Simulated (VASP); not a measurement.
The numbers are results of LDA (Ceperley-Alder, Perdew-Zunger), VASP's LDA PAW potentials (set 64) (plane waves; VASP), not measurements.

Input for VASP

### INCAR
```
# general
SYSTEM  = MgNi3C
PREC    = Accurate
ENCUT   = 400
LREAL   = .FALSE.
LASPH   = .TRUE.

# electronic loop
EDIFF   = 1E-6
NELM    = 100
ALGO    = Normal
LMAXMIX = 4

# smearing
ISMEAR  = 0
SIGMA   = 0.2

# spin
ISPIN   = 2

# ions
ISIF    = 2

# output
LWAVE   = .FALSE.
LCHARG  = .FALSE.
LORBIT  = 11
```

File POSCAR:
```
MgNi3C
3.7018640
  1.0000000000   0.0000000000   0.0000000000
  0.0000000000   1.0000000000   0.0000000000
  0.0000000000   0.0000000000   1.0000000000
Mg Ni C
1 3 1
Direct
  0.0000000000   0.0000000000   0.0000000000
  0.0000000000   0.5000000000   0.5000000000
  0.5000000000   0.0000000000   0.5000000000
  0.5000000000   0.5000000000   0.0000000000
  0.5000000000   0.5000000000   0.5000000000
```

**KPOINTS**
```
Regular mesh
0
Gamma
  9 9 9
```

POTCAR, in this order: Mg Ni C (LDA.64 set). Program: vasp_std. The INCAR's line for the spin-polarised start is left out here.

The run wrote:

File OSZICAR:
```
       N       E                     dE             d eps       ncg     rms          rms(c)
DAV:   1     0.200291907681E+03    0.20029E+03   -0.14310E+04  3644   0.155E+03
DAV:   2    -0.221297864244E+02   -0.22242E+03   -0.21210E+03  3517   0.318E+02
DAV:   3    -0.376509431344E+02   -0.15521E+02   -0.14972E+02  4113   0.102E+02
DAV:   4    -0.381412674712E+02   -0.49032E+00   -0.48840E+00  4009   0.176E+01
DAV:   5    -0.381535636625E+02   -0.12296E-01   -0.12289E-01  4141   0.255E+00    0.292E+01
DAV:   6    -0.381253000335E+02    0.28264E-01   -0.58667E+01  4481   0.136E+02    0.219E+01
DAV:   7    -0.329662959918E+02    0.51590E+01   -0.21965E+01  4121   0.855E+01    0.515E+00
DAV:   8    -0.329452902437E+02    0.21006E-01   -0.11197E+00  4126   0.860E+00    0.254E+00
DAV:   9    -0.329079408162E+02    0.37349E-01   -0.51030E-02  5021   0.305E+00    0.887E-01
DAV:  10    -0.329052801688E+02    0.26606E-02   -0.81534E-03  4110   0.772E-01    0.261E-01
DAV:  11    -0.329047726512E+02    0.50752E-03   -0.66630E-04  4467   0.229E-01    0.135E-01
DAV:  12    -0.329048225946E+02   -0.49943E-04   -0.24002E-04  4750   0.179E-01    0.444E-02
DAV:  13    -0.329048116197E+02    0.10975E-04   -0.15760E-05  4526   0.458E-02    0.249E-02
DAV:  14    -0.329048106744E+02    0.94530E-06   -0.84671E-06  4323   0.305E-02
   1 F= -.32904811E+02 E0= -.32863492E+02  d E =-.826365E-01  mag=     0.0012
```

### OUTCAR
```
------------------------ aborting loop because EDIFF is reached ----------------------------------------
  FORCE on cell =-STRESS in cart. coord.  units (eV):
  Direction    XX          YY          ZZ          XY          YZ          ZX
  --------------------------------------------------------------------------------------
  Total        1.4684594      1.4684594      1.4684594      0.0000000     -0.0000000      0.0000000
  in kB       46.3779071     46.3779071     46.3779071      0.0000000     -0.0000000      0.0000000
  external PRESSURE =      46.3779071 kB  Pullay stress =       0.0000000 kB
  volume of cell :       50.73
      direct lattice vectors                 reciprocal lattice vectors
     3.701864000  0.000000000  0.000000000     0.270134181  0.000000000  0.000000000
     0.000000000  3.701864000  0.000000000     0.000000000  0.270134181  0.000000000
     0.000000000  0.000000000  3.701864000     0.000000000  0.000000000  0.270134181
 POSITION                                       TOTAL-FORCE (eV/Angst)
 -----------------------------------------------------------------------------------
      0.00000      0.00000      0.00000         0.000000      0.000000      0.000000
      0.00000      1.85093      1.85093         0.000000      0.000000      0.000000
      1.85093      0.00000      1.85093         0.000000      0.000000      0.000000
      1.85093      1.85093      0.00000         0.000000      0.000000      0.000000
      1.85093      1.85093      1.85093         0.000000      0.000000      0.000000
 -----------------------------------------------------------------------------------
    total drift:                                0.000000     -0.000000     -0.000000
  FREE ENERGIE OF THE ION-ELECTRON SYSTEM (eV)
  ---------------------------------------------------
  free  energy   TOTEN  =       -32.9048106744 eV

  energy  without entropy=      -32.8221741267  energy(sigma->0) =      -32.86349240

 total charge

# of ion       s       p       d       tot
------------------------------------------
    1        0.206   0.198   0.044   0.448
    2        0.508   0.663   8.511   9.682
    3        0.508   0.663   8.511   9.682
    4        0.508   0.663   8.511   9.682
    5        0.880   1.590   0.000   2.471
--------------------------------------------------
tot          2.609   3.777  25.577  31.963

 magnetization (x)

# of ion       s       p       d       tot
------------------------------------------
    1       -0.000   0.000  -0.000  -0.000
    2        0.000   0.000   0.001   0.001
    3        0.000   0.000   0.001   0.001
    4        0.000   0.000   0.001   0.001
    5        0.000   0.000   0.000   0.000
--------------------------------------------------
tot          0.000   0.000   0.002   0.002
```
(Selected blocks of OUTCAR.)

### OUTCAR
```
 val. band max:        8.5410861499   @ k =   0.4444   0.4444   0.3333

 cond. band min:       8.5840568424   @ k =   0.3333   0.1111   0.0000


 Fermi energy:         8.5504520553

 spin component 1

 k-point     1 :       0.0000    0.0000    0.0000
  band No.  band energies     occupation
      1      -5.5083      1.00000
      2       1.8003      1.00000
      3       4.7248      1.00000
      4       4.7248      1.00000
      5       4.7248      1.00000
      6       4.8591      1.00000
      7       4.8591      1.00000
      8       4.8591      1.00000
      9       5.0856      1.00000
     10       5.0856      1.00000
     11       6.6312      1.00000
     12       6.6312      1.00000
     13       6.9492      1.00000
     14       6.9492      1.00000
     15       6.9492      1.00000
     16       7.6879      1.00000
     17       7.6879      1.00000
     18       7.6879      1.00000
     19       7.9719      0.99998
     20      12.3359      0.00000
     21      13.9534      0.00000
     22      13.9534      0.00000
     23      14.0762      0.00000
     24      14.0762      0.00000
     25      14.0762      0.00000

 k-point     2 :       0.1111    0.0000    0.0000
  band No.  band energies     occupation
      1      -5.4222      1.00000
      2       1.8530      1.00000
      3       4.2406      1.00000
      4       4.4357      1.00000
      5       4.4357      1.00000
      6       4.7483      1.00000
      7       5.0915      1.00000
      8       5.0915      1.00000
      9       5.1397      1.00000
     10       5.1682      1.00000
     11       6.6321      1.00000
     12       6.8294      1.00000
     13       6.9234      1.00000
     14       6.9595      1.00000
     15       6.9595      1.00000
     16       7.6880      1.00000
     17       7.7833      1.00000
     18       7.7833      1.00000
     19       7.9240      1.00000
     20      12.4131      0.00000
     21      13.2320      0.00000
...
```

At this cut-off the stress carries a Pulay error, which pulls relaxed volumes low. The run has a spin-polarised start.

The structure comes from a computed database's MgNi3C entry, with the cell scaled; how it stands against other phases isn't given here. The cell was not relaxed at this level and is under compression, as the positive pressure shows. MgNi3C is a metal here: the printed band edges are only mesh levels on either side of the Fermi energy, not a gap.
